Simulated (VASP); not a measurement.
Computed with PBE GGA, VASP's PBE PAW potentials (set 64) (plane waves; VASP).

The input files of a VASP run:

File KPOINTS:
```
Automatic mesh
0
Gamma
1 1 1
0 0 0
```

### INCAR
```
SYSTEM = Al32As31
PREC = Normal; ENCUT = 400; LREAL = Auto
LASPH = T; ISYM = 0; NELECT = 253.0
EDIFF = 1E-5; NELM = 100; NELMIN = 4
ALGO = Fast; LMAXMIX = 4
ISMEAR = 0; SIGMA = 0.05
GGA = PE
ISPIN = 2; MAGMOM = 63*0.0159; NUPDOWN = 1
IBRION = 2; NSW = 60; ISIF = 2
EDIFFG = -0.03
LWAVE = T; LCHARG = F; LORBIT = 10
```

**POSCAR**
```
Al32As31
1
   11.4648462108     0.0000000000     0.0000000000
    0.0000000000    11.4648462108    -0.0000000000
   -0.0000000000    -0.0000000000    11.4648462108
Al As
32 31
Direct
  0.5000000000   0.0000000000   0.0000000000
  0.7500000000   0.2500000000   0.0000000000
  0.7500000000   0.0000000000   0.2500000000
  0.0000000000   0.0000000000   0.0000000000
  0.2500000000   0.2500000000   0.0000000000
  0.5000000000   0.5000000000   0.0000000000
  0.7500000000   0.7500000000   0.0000000000
  0.2500000000   0.0000000000   0.2500000000
  0.4978540000   0.2461960000   0.2537740000
  0.7504120000   0.5041280000   0.2535100000
  0.5000000000   0.0000000000   0.5000000000
  0.7539380000   0.2542630000   0.4982460000
  0.7500000000   0.0000000000   0.7500000000
  0.0000000000   0.5000000000   0.0000000000
  0.2500000000   0.7500000000   0.0000000000
  0.0000000000   0.2500000000   0.2500000000
  0.2500000000   0.5000000000   0.2500000000
  0.5000000000   0.7500000000   0.2500000000
  0.0000000000   0.0000000000   0.5000000000
  0.2500000000   0.2500000000   0.5000000000
  0.5010720000   0.5041380000   0.5014630000
  0.7500000000   0.7500000000   0.5000000000
  0.2500000000   0.0000000000   0.7500000000
  0.5000000000   0.2500000000   0.7500000000
  0.7500000000   0.5000000000   0.7500000000
  0.0000000000   0.7500000000   0.2500000000
  0.0000000000   0.5000000000   0.5000000000
  0.2500000000   0.7500000000   0.5000000000
  0.0000000000   0.2500000000   0.7500000000
  0.2500000000   0.5000000000   0.7500000000
  0.5000000000   0.7500000000   0.7500000000
  0.0000000000   0.7500000000   0.7500000000
  0.6250000000   0.1250000000   0.1250000000
  0.8750000000   0.3750000000   0.1250000000
  0.8750000000   0.1250000000   0.3750000000
  0.1250000000   0.1250000000   0.1250000000
  0.3750000000   0.3750000000   0.1250000000
  0.6250000000   0.6250000000   0.1250000000
  0.8750000000   0.8750000000   0.1250000000
  0.3750000000   0.1250000000   0.3750000000
  0.8750000000   0.6250000000   0.3750000000
  0.6250000000   0.1250000000   0.6250000000
  0.8750000000   0.3750000000   0.6250000000
  0.8750000000   0.1250000000   0.8750000000
  0.1250000000   0.6250000000   0.1250000000
  0.3750000000   0.8750000000   0.1250000000
  0.1250000000   0.3750000000   0.3750000000
  0.3750000000   0.6250000000   0.3750000000
  0.6250000000   0.8750000000   0.3750000000
  0.1250000000   0.1250000000   0.6250000000
  0.3750000000   0.3750000000   0.6250000000
  0.6250000000   0.6250000000   0.6250000000
  0.8750000000   0.8750000000   0.6250000000
  0.3750000000   0.1250000000   0.8750000000
  0.6250000000   0.3750000000   0.8750000000
  0.8750000000   0.6250000000   0.8750000000
  0.1250000000   0.8750000000   0.3750000000
  0.1250000000   0.6250000000   0.6250000000
  0.3750000000   0.8750000000   0.6250000000
  0.1250000000   0.3750000000   0.8750000000
  0.3750000000   0.6250000000   0.8750000000
  0.6250000000   0.8750000000   0.8750000000
  0.1250000000   0.8750000000   0.8750000000
```

POTCAR, in this order: Al As (PBE.64 set). Program: vasp_gam.

The run wrote:

### OUTCAR
```
 ion  position               nearest neighbor table
   1  0.500  0.000  0.000-  33 2.48  46 2.48  54 2.48  62 2.48
   2  0.750  0.250  0.000-  33 2.48  34 2.48  44 2.48  55 2.48
   3  0.750  0.000  0.250-  33 2.48  35 2.48  39 2.48  49 2.48
   4  0.000  0.000  0.000-  36 2.48  39 2.48  44 2.48  63 2.48
   5  0.250  0.250  0.000-  36 2.48  37 2.48  54 2.48  60 2.48
   6  0.500  0.500  0.000-  37 2.48  38 2.48  55 2.48  61 2.48
   7  0.750  0.750  0.000-  38 2.48  39 2.48  56 2.48  62 2.48
   8  0.250  0.000  0.250-  36 2.48  40 2.48  46 2.48  57 2.48
   9  0.498  0.246  0.254-  40 2.42  33 2.50  37 2.52
  10  0.750  0.504  0.254-  41 2.43  38 2.48  34 2.53
  11  0.500  0.000  0.500-  40 2.48  42 2.48  49 2.48  59 2.48
  12  0.754  0.254  0.498-  43 2.44  35 2.47  42 2.55
  13  0.750  0.000  0.750-  42 2.48  44 2.48  53 2.48  62 2.48
  14  0.000  0.500  0.000-  34 2.48  45 2.48  56 2.48  60 2.48
  15  0.250  0.750  0.000-  45 2.48  46 2.48  61 2.48  63 2.48
  16  0.000  0.250  0.250-  34 2.48  35 2.48  36 2.48  47 2.48
  17  0.250  0.500  0.250-  37 2.48  45 2.48  47 2.48  48 2.48
  18  0.500  0.750  0.250-  38 2.48  46 2.48  48 2.48  49 2.48
  19  0.000  0.000  0.500-  35 2.48  50 2.48  53 2.48  57 2.48
  20  0.250  0.250  0.500-  40 2.48  47 2.48  50 2.48  51 2.48
  21  0.501  0.504  0.501-  52 2.44  48 2.47  51 2.51
  22  0.750  0.750  0.500-  41 2.48  49 2.48  52 2.48  53 2.48
  23  0.250  0.000  0.750-  50 2.48  54 2.48  59 2.48  63 2.48
  24  0.500  0.250  0.750-  42 2.48  51 2.48  54 2.48  55 2.48
...
```

File OSZICAR:
```
       N       E                     dE             d eps       ncg     rms          rms(c)
DAV:   1     0.132660253956E+04    0.13266E+04   -0.90612E+04   640   0.110E+03
DAV:   2    -0.115289813331E+03   -0.14419E+04   -0.13619E+04   832   0.197E+02
DAV:   3    -0.281177084555E+03   -0.16589E+03   -0.16350E+03   768   0.662E+01
DAV:   4    -0.286393619859E+03   -0.52165E+01   -0.51783E+01   736   0.132E+01
DAV:   5    -0.286506518684E+03   -0.11290E+00   -0.11268E+00   816   0.216E+00    0.180E+01
RMM:   6    -0.279172440587E+03    0.73341E+01   -0.12236E+01   640   0.464E+00    0.103E+01
RMM:   7    -0.278390610904E+03    0.78183E+00   -0.12564E+01   644   0.471E+00    0.360E+00
RMM:   8    -0.278314039045E+03    0.76572E-01   -0.81150E-01   644   0.187E+00    0.183E+00
RMM:   9    -0.278346028743E+03   -0.31990E-01   -0.35892E-01   640   0.105E+00    0.687E-01
RMM:  10    -0.278351881823E+03   -0.58531E-02   -0.37600E-02   652   0.381E-01    0.356E-01
RMM:  11    -0.278357127703E+03   -0.52459E-02   -0.25554E-02   643   0.250E-01    0.194E-01
RMM:  12    -0.278356424990E+03    0.70271E-03   -0.96519E-03   643   0.159E-01    0.754E-02
RMM:  13    -0.278357380051E+03   -0.95506E-03   -0.41830E-03   641   0.111E-01    0.601E-02
RMM:  14    -0.278357458765E+03   -0.78713E-04   -0.61220E-04   652   0.493E-02    0.240E-02
RMM:  15    -0.278357470262E+03   -0.11497E-04   -0.16757E-04   644   0.246E-02    0.919E-03
RMM:  16    -0.278357473904E+03   -0.36421E-05   -0.50339E-05   512   0.133E-02
   1 F= -.27835747E+03 E0= -.27835659E+03  d E =-.278357E+03  mag=     1.0000
       N       E                     dE             d eps       ncg     rms          rms(c)
DAV:   1    -0.278440863702E+03   -0.83393E-01   -0.24715E+00   712   0.298E+00    0.521E-01
RMM:   2    -0.278455300492E+03   -0.14437E-01   -0.18376E-01   642   0.745E-01    0.179E-01
RMM:   3    -0.278457235371E+03   -0.19349E-02   -0.28241E-02   653   0.312E-01    0.128E-01
RMM:   4    -0.278457363491E+03   -0.12812E-03   -0.46553E-03   658   0.136E-01    0.677E-02
RMM:   5    -0.278457437865E+03   -0.74374E-04   -0.10382E-03   664   0.699E-02    0.350E-02
RMM:   6    -0.278457469886E+03   -0.32021E-04   -0.28522E-04   694   0.360E-02    0.243E-02
RMM:   7    -0.278457474632E+03   -0.47463E-05   -0.52472E-05   515   0.161E-02
   2 F= -.27845747E+03 E0= -.27845706E+03  d E =-.100001E+00  mag=     1.0000
       N       E                     dE             d eps       ncg     rms          rms(c)
DAV:   1    -0.278464114405E+03   -0.66445E-02   -0.40722E-01   712   0.121E+00    0.211E-01
RMM:   2    -0.278466432987E+03   -0.23186E-02   -0.29941E-02   641   0.303E-01    0.723E-02
RMM:   3    -0.278466744941E+03   -0.31195E-03   -0.46093E-03   649   0.127E-01    0.511E-02
RMM:   4    -0.278466768254E+03   -0.23313E-04   -0.76752E-04   655   0.557E-02    0.273E-02
RMM:   5    -0.278466780632E+03   -0.12379E-04   -0.16777E-04   636   0.289E-02    0.144E-02
RMM:   6    -0.278466786106E+03   -0.54737E-05   -0.47642E-05   484   0.152E-02
   3 F= -.27846679E+03 E0= -.27846639E+03  d E =-.109312E+00  mag=     1.0000
       N       E                     dE             d eps       ncg     rms          rms(c)
DAV:   1    -0.278472946024E+03   -0.61654E-02   -0.11220E-01   672   0.683E-01    0.123E-01
RMM:   2    -0.278473567325E+03   -0.62130E-03   -0.83645E-03   640   0.168E-01    0.443E-02
RMM:   3    -0.278473672854E+03   -0.10553E-03   -0.13674E-03   651   0.736E-02    0.323E-02
RMM:   4    -0.278473673746E+03   -0.89175E-06   -0.21551E-04   648   0.320E-02    0.155E-02
RMM:   5    -0.278473678077E+03   -0.43313E-05   -0.57988E-05   583   0.174E-02
   4 F= -.27847368E+03 E0= -.27847327E+03  d E =-.689197E-02  mag=     1.0000
       N       E                     dE             d eps       ncg     rms          rms(c)
DAV:   1    -0.278475071670E+03   -0.13979E-02   -0.66435E-02   688   0.526E-01    0.956E-02
RMM:   2    -0.278475450852E+03   -0.37918E-03   -0.50456E-03   640   0.130E-01    0.356E-02
RMM:   3    -0.278475519335E+03   -0.68483E-04   -0.84009E-04   651   0.577E-02    0.264E-02
RMM:   4    -0.278475520832E+03   -0.14976E-05   -0.13131E-04   646   0.254E-02    0.123E-02
RMM:   5    -0.278475524034E+03   -0.32016E-05   -0.37846E-05   466   0.141E-02
   5 F= -.27847552E+03 E0= -.27847510E+03  d E =-.873793E-02  mag=     1.0000
       N       E                     dE             d eps       ncg     rms          rms(c)
DAV:   1    -0.278475537981E+03   -0.17149E-04   -0.82727E-04   744   0.587E-02    0.128E-02
RMM:   2    -0.278475543726E+03   -0.57449E-05   -0.72197E-05   612   0.157E-02    0.601E-03
RMM:   3    -0.278475545104E+03   -0.13775E-05   -0.13172E-05   355   0.743E-03    0.465E-03
RMM:   4    -0.278475545243E+03   -0.13965E-06   -0.20290E-06   330   0.325E-03
   6 F= -.27847555E+03 E0= -.27847511E+03  d E =-.875914E-02  mag=     1.0000
       N       E                     dE             d eps       ncg     rms          rms(c)
DAV:   1    -0.278476796014E+03   -0.12509E-02   -0.31763E-02   672   0.352E-01    0.593E-02
RMM:   2    -0.278476951298E+03   -0.15528E-03   -0.19319E-03   640   0.813E-02    0.220E-02
RMM:   3    -0.278476979132E+03   -0.27835E-04   -0.32896E-04   652   0.360E-02    0.153E-02
RMM:   4    -0.278476980885E+03   -0.17522E-05   -0.49239E-05   513   0.156E-02
   7 F= -.27847698E+03 E0= -.27847655E+03  d E =-.143564E-02  mag=     1.0000
       N       E                     dE             d eps       ncg     rms          rms(c)
DAV:   1    -0.278477353263E+03   -0.37413E-03   -0.46873E-02   688   0.428E-01    0.718E-02
RMM:   2    -0.278477588390E+03   -0.23513E-03   -0.28853E-03   640   0.996E-02    0.277E-02
RMM:   3    -0.278477633013E+03   -0.44623E-04   -0.50446E-04   653   0.446E-02    0.197E-02
RMM:   4    -0.278477636398E+03   -0.33856E-05   -0.75087E-05   618   0.194E-02
   8 F= -.27847764E+03 E0= -.27847721E+03  d E =-.209116E-02  mag=     1.0000
       N       E                     dE             d eps       ncg     rms          rms(c)
DAV:   1    -0.278478430634E+03   -0.79762E-03   -0.31543E-02   688   0.356E-01    0.549E-02
RMM:   2    -0.278478556859E+03   -0.12623E-03   -0.15963E-03   640   0.760E-02    0.221E-02
RMM:   3    -0.278478582624E+03   -0.25764E-04   -0.29230E-04   651   0.348E-02    0.157E-02
RMM:   4    -0.278478585397E+03   -0.27733E-05   -0.47683E-05   510   0.155E-02
   9 F= -.27847859E+03 E0= -.27847817E+03  d E =-.948999E-03  mag=     1.0000
```

### OUTCAR
```
------------------------ aborting loop because EDIFF is reached ----------------------------------------
  FORCE on cell =-STRESS in cart. coord.  units (eV):
  Direction    XX          YY          ZZ          XY          YZ          ZX
  --------------------------------------------------------------------------------------
  Total       12.3400883     12.3599335     12.3046306      0.1235558      0.3106167      0.0526202
  in kB       13.1197074     13.1408064     13.0820096      0.1313617      0.3302407      0.0559446
  external PRESSURE =      13.1141744 kB  Pullay stress =       0.0000000 kB
  volume of cell :     1506.97
      direct lattice vectors                 reciprocal lattice vectors
    11.464846211  0.000000000  0.000000000     0.087223150  0.000000000  0.000000000
     0.000000000 11.464846211  0.000000000     0.000000000  0.087223150  0.000000000
     0.000000000  0.000000000 11.464846211     0.000000000  0.000000000  0.087223150
  FREE ENERGIE OF THE ION-ELECTRON SYSTEM (eV)
  ---------------------------------------------------
  free  energy   TOTEN  =      -278.4785853972 eV

  energy  without entropy=     -278.4777505268  energy(sigma->0) =     -278.47816796

 total charge

# of ion       s       p       d       tot
------------------------------------------
    1        0.398   0.359   0.000   0.756
    2        0.392   0.366   0.000   0.758
    3        0.392   0.366   0.000   0.758
    4        0.393   0.363   0.000   0.756
    5        0.398   0.358   0.000   0.756
    6        0.392   0.366   0.000   0.758
    7        0.398   0.358   0.000   0.756
    8        0.398   0.359   0.000   0.756
    9        0.421   0.322   0.000   0.743
   10        0.420   0.321   0.000   0.741
   11        0.392   0.366   0.000   0.758
   12        0.420   0.320   0.000   0.740
   13        0.398   0.358   0.000   0.756
   14        0.398   0.358   0.000   0.756
   15        0.393   0.363   0.000   0.756
   16        0.393   0.366   0.000   0.758
   17        0.392   0.366   0.000   0.758
   18        0.393   0.365   0.000   0.758
   19        0.398   0.359   0.000   0.756
   20        0.392   0.366   0.000   0.758
   21        0.420   0.322   0.000   0.742
   22        0.392   0.366   0.000   0.758
   23        0.393   0.363   0.000   0.756
   24        0.393   0.366   0.000   0.758
   25        0.392   0.366   0.000   0.758
   26        0.398   0.359   0.000   0.756
   27        0.392   0.366   0.000   0.758
   28        0.398   0.359   0.000   0.756
   29        0.398   0.358   0.000   0.756
   30        0.398   0.359   0.000   0.756
   31        0.398   0.359   0.000   0.756
   32        0.393   0.363   0.000   0.756
   33        1.197   1.657   0.025   2.880
   34        1.197   1.657   0.025   2.879
   35        1.197   1.656   0.025   2.878
   36        1.193   1.675   0.025   2.893
   37        1.197   1.657   0.025   2.879
   38        1.197   1.655   0.025   2.878
   39        1.193   1.676   0.025   2.893
   40        1.197   1.657   0.025   2.879
   41        1.197   1.656   0.025   2.879
   42        1.197   1.656   0.025   2.878
   43        1.198   1.656   0.025   2.878
   44        1.193   1.675   0.025   2.893
   45        1.193   1.675   0.025   2.893
   46        1.193   1.675   0.025   2.893
   47        1.186   1.680   0.025   2.891
   48        1.197   1.656   0.025   2.879
   49        1.186   1.680   0.025   2.891
   50        1.193   1.676   0.025   2.893
   51        1.197   1.657   0.025   2.879
   52        1.197   1.657   0.025   2.879
   53        1.193   1.675   0.025   2.893
   54        1.193   1.675   0.025   2.893
   55        1.186   1.680   0.025   2.891
   56        1.193   1.675   0.025   2.893
   57        1.199   1.646   0.024   2.870
   58        1.193   1.676   0.025   2.893
   59        1.193   1.675   0.025   2.893
   60        1.199   1.646   0.024   2.869
   61        1.193   1.675   0.025   2.893
   62        1.199   1.646   0.024   2.869
   63        1.187   1.676   0.025   2.887
--------------------------------------------------
tot         49.756  63.061   0.774 113.591

 magnetization (x)

# of ion       s       p       d       tot
------------------------------------------
    1       -0.001   0.003   0.000   0.001
    2       -0.000   0.003   0.000   0.002
    3       -0.000   0.003   0.000   0.003
    4       -0.001   0.003   0.000   0.002
    5       -0.001   0.003   0.000   0.001
    6       -0.000   0.003   0.000   0.002
    7       -0.001   0.003   0.000   0.001
    8       -0.001   0.003   0.000   0.001
    9       -0.002   0.003   0.000   0.001
   10       -0.002   0.004   0.000   0.001
   11       -0.000   0.003   0.000   0.002
   12       -0.002   0.004   0.000   0.002
   13       -0.001   0.003   0.000   0.001
   14       -0.001   0.003   0.000   0.001
   15       -0.001   0.003   0.000   0.002
   16       -0.000   0.003   0.000   0.002
   17       -0.000   0.003   0.000   0.002
   18       -0.000   0.003   0.000   0.002
...
```
(Selected blocks of OUTCAR.)

### CONTCAR
```
Al32As31
   1.00000000000000
    11.4648462107999993    0.0000000000000000    0.0000000000000000
     0.0000000000000000   11.4648462107999993    0.0000000000000000
     0.0000000000000000    0.0000000000000000   11.4648462107999993
  Al              As
    32    31
Direct
     0.4986884034162081    0.0006140766930084    0.0005046751298085
     0.7501033441548772    0.2502405936559493    0.9993769077883536
     0.7501722064941284    0.9991713528763924    0.2500665992585143
     0.0000123739598284    0.9999829182598938    0.9999580406218168
     0.2508138604084659    0.2487991523441629    0.0006709133863541
     0.5001023620601524    0.4999631339432436    0.9993691980631122
     0.7513313654345266    0.7496501514444240    0.0004699870776879
     0.2502671296231096    0.0004423767568321    0.2485666931806101
     0.4986724545874144    0.2480418685641571    0.2493380800395832
     0.7504606033214325    0.5007794404978404    0.2508104506073097
     0.5004186074236658    0.9993117344439849    0.5005238264638751
     0.7504461641795074    0.2516109683171797    0.4989000551247574
     0.7510427683398443    0.0010450343672267    0.7492702634051420
     0.9993368043835220    0.5010982130327649    0.0007782442973618
     0.2499606567865905    0.7499715281263517    0.0000061656207397
     0.0006822176269840    0.2500635122204117    0.2498304715867975
     0.2491095134481293    0.4999666822132934    0.2499655936592615
     0.5000070159166862    0.7508900139418183    0.2498549521774412
     0.9996063369333716    0.0005335547648885    0.5013735001826942
     0.2490146813895003    0.2502193481160793    0.5003527750989286
     0.4994369419969819    0.5017609494645909    0.5014320830193678
     0.7502083586297946    0.7513193724934488    0.5002082318300672
     0.2500026291431426    0.9999940033894830    0.7500717712970491
     0.5003070680434022    0.2498096694613091    0.7504607055603951
     0.7502253768096895    0.4999907231126560    0.7511880715728895
     0.9998427075692264    0.7498222203837256    0.2486153987032909
     0.0011445834077944    0.5001532259041076    0.5002749959901690
     0.2505091123874792    0.7497326163260322    0.5014450962238967
     0.9996958216589098    0.2487070341496656    0.7499386329029176
     0.2505464617155537    0.5013001840679896    0.7496325669211955
     0.4986537303075198    0.7497690098653395    0.7499978146204501
     0.0001076360729276    0.7501284804868550    0.7501268541196198
     0.6262969645091452    0.1261371999151244    0.1262061668809586
     0.8732851831436856    0.3740896535430797    0.1267267680229871
     0.8738452812532903    0.1262638568380685    0.3738798766003849
     0.1248582639561886    0.1251270613165289    0.1249412096660228
     0.3764794238604723    0.3761116131221895    0.1266215280416708
     0.6240528459890285    0.6237024101126223    0.1263620768179901
     0.8750352847189158    0.8751739550305010    0.1250305114537624
     0.3757938788051524    0.1257856536649521    0.3767318363971541
     0.8742510992929371    0.6243300617454499    0.3765429908709312
     0.6244608782067054    0.1272108437382414    0.6228800713427073
     0.8741134604561549    0.3763415854880722    0.6240527077811588
     0.8748466927284585    0.1251092013872519    0.8753067071920873
     0.1251522510755999    0.6249382477616748    0.1250355532700067
     0.3749710080633661    0.8749275813945787    0.1249653433195143
     0.1249618349764655    0.3749883565066326    0.3749506598574415
     0.3760097936212068    0.6239396600345332    0.3737967597055785
     0.6249632683101143    0.8751013760838160    0.3750140559366331
     0.1251255306325161    0.1250307702716725    0.6251169165926886
     0.3762681334840680    0.3740532201600637    0.6238648323085344
     0.6265374234221908    0.6243747999807920    0.6243561227436761
     0.8750882343277037    0.8751729574635358    0.6252309125201589
     0.3751589585786984    0.1251379958441106    0.8747436569336807
     0.6249282298543292    0.3749039525186577    0.8750643057664460
     0.8751388394862341    0.6250695407317898    0.8750531116084349
     0.1251294840812975    0.8751328563344507    0.3751043191886282
     0.1250824071695484    0.6251671867239169    0.6251630484331272
     0.3751191354204678    0.8752118617927910    0.6251076715581707
     0.1251902738785700    0.3750841834423132    0.8752827021622236
     0.3750689634192546    0.6248856987084702    0.8753309971625327
     0.6250720422852530    0.8753064760563878    0.8750845171478205
     0.1250616333626073    0.8750320386026228    0.8750654471854319
```

OUTCAR:
```
 val. band max:        4.8346419093   @ k =   0.0000   0.0000   0.0000

 cond. band min:       5.0383050653   @ k =   0.0000   0.0000   0.0000


 Fermi energy:         4.9398315474

 spin component 1

 k-point     1 :       0.0000    0.0000    0.0000
  band No.  band energies     occupation
      1      -8.1835      1.00000
      2      -7.4825      1.00000
      3      -7.4809      1.00000
      4      -7.4787      1.00000
      5      -7.4683      1.00000
      6      -7.4670      1.00000
      7      -7.3683      1.00000
      8      -6.9709      1.00000
      9      -6.9691      1.00000
     10      -6.9683      1.00000
     11      -6.9563      1.00000
     12      -6.9550      1.00000
     13      -6.9541      1.00000
     14      -6.9484      1.00000
     15      -6.9464      1.00000
     16      -6.9443      1.00000
     17      -6.9318      1.00000
     18      -6.9296      1.00000
     19      -6.8626      1.00000
     20      -6.8622      1.00000
     21      -6.8610      1.00000
     22      -6.8589      1.00000
     23      -6.5728      1.00000
     24      -6.3809      1.00000
     25      -6.3803      1.00000
     26      -6.3352      1.00000
     27      -6.3334      1.00000
     28      -6.3329      1.00000
     29      -6.3092      1.00000
     30      -6.3061      1.00000
     31      -6.3058      1.00000
     32      -2.0179      1.00000
     33      -1.9646      1.00000
     34      -1.9628      1.00000
     35      -1.9621      1.00000
     36      -1.8177      1.00000
     37      -1.8172      1.00000
     38      -1.8168      1.00000
     39      -1.5462      1.00000
     40      -1.5456      1.00000
     41      -1.5446      1.00000
     42      -1.5055      1.00000
     43      -1.4932      1.00000
     44      -1.4916      1.00000
     45      -1.4905      1.00000
     46      -1.0404      1.00000
     47      -1.0383      1.00000
     48      -1.0375      1.00000
     49      -1.0259      1.00000
...
```

The cell is charged, with a uniform compensating background. The supercell is sampled at Γ alone, which is coarse: total energies, pressure and levels can be off, energies of defects by several tenths of an eV.

The cell is a supercell with a defect, built from AlAs (zinc blende): vac_As, charge -2. The charge is that of the whole cell. The four Al atoms beside the vacancy (ions 9, 10, 12 and 21) carry no larger moments than the other Al atoms, so the run doesn't show the unpaired electron bound at the vacancy, and its energy shouldn't be taken as that of a localised -2 state. The total moment was held at 1 μB.
